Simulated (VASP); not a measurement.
The cell holds one Na (bcc) (100) slab, with vacuum along c, ions free to move until forces fall under 0.03 eV/Å, no reconstruction beyond this cell, dipole correction on.

Given:

```yaml
crystal:
  lattice:
    - [4.18893, 0.00000, 0.00000]
    - [0.00000, 4.18893, 0.00000]
    - [0.00000, 0.00000, 27.31654]
  atoms:
    - { symbol: Na, position: [0.50000, 0.00000, 0.30832] }
    - { symbol: Na, position: [0.00000, 0.50000, 0.38499] }
    - { symbol: Na, position: [0.50000, 0.00000, 0.46166] }
    - { symbol: Na, position: [0.00000, 0.50000, 0.53834] }
    - { symbol: Na, position: [0.50000, 0.00000, 0.61501] }
    - { symbol: Na, position: [0.00000, 0.50000, 0.69168] }
```

All values below come from PBE GGA, VASP's PBE PAW potentials (set 64) (plane waves; VASP). Settings: 400 eV cut-off, 7×7×1 Γ-centred mesh, first-order Methfessel-Paxton smearing of 0.10 eV, potentials Na_pv.

```yaml
surface_energy: 0.23 J/m²
work_function: 2.64 eV
band gap (on the k-mesh): none (metal, semimetal or under 0.01 eV)
```

The cell is a thin slab with vacuum, built from Na (bcc): (100) face.
